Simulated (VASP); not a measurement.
Input:

```yaml
crystal:
  lattice:
    - [0.00000, 2.14945, 2.17427]
    - [2.23682, 0.00000, 2.17427]
    - [2.23682, 2.14945, 0.00000]
  atoms:
    - { symbol: Si, position: [0.00000, 0.00000, 0.00000] }
    - { symbol: C, position: [0.22850, 0.27150, 0.27150] }
```

All values below come from PBE GGA, VASP's PBE PAW potentials (set 64) (plane waves; VASP). Settings: 520 eV cut-off, 9×9×9 Γ-centred mesh, Gaussian smearing of 0.050 eV, potentials Si C.

### Question
Give the stress tensor in GPa (positive for a compressed cell).

### Answer

```
-5.17   0.00   0.00
 0.00   6.79  -5.75
 0.00  -5.75   4.32
```
The pressure is its mean diagonal, 1.98 GPa.

The compound is SiC in the zinc blende structure. The cell was not relaxed at this level, atoms are displaced from their ideal sites.
